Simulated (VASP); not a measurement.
Computed with PBEsol GGA, VASP's PBE PAW potentials (set 64) (plane waves; VASP).

The input files of a VASP run:

KPOINTS:
```
Automatic mesh
0
gamma
12 12 6
```

**POSCAR**
```
TiS2
1
    1.6708086129    -2.8939257580     0.0000000000
    1.6708086129     2.8939257580     0.0000000000
    0.0000000000     0.0000000000     5.7058874975
Ti S
1 2
Direct
  1.0000000000   1.0000000000   0.0000000000
  0.3333330000   0.6666670000   0.2508199430
  0.6666670000   0.3333330000   0.7491800570
```

**INCAR**
```
SYSTEM = TiS2
PREC = Accurate
ENCUT = 520
EDIFF = 1E-7
NELM = 100
ALGO = Normal
LREAL = .FALSE.
LASPH = .TRUE.
ISMEAR = -5
GGA = PS
LMAXMIX = 4
LWAVE = .FALSE.
LCHARG = .TRUE.
LORBIT = 11
NEDOS = 601
ISIF = 2
LEFG = .TRUE.
```

POTCAR, in this order: Ti_sv S (PBE.64 set). Program: vasp_std.

Q: What will the output report for the number of irreducible k-points (NKPTS), largest plane-wave count, number of space-group operations, FFT grid (NGX, NGY, NGZ)?

A: 
```
Property                                      Result
--------------------------------------  ------------
number of irreducible k-points (NKPTS)           100
largest plane-wave count                        1503
number of space-group operations                  12
FFT grid (NGX, NGY, NGZ)                28 × 28 × 42
```

The compound is TiS2 in the 1T layered structure. It was relaxed first.
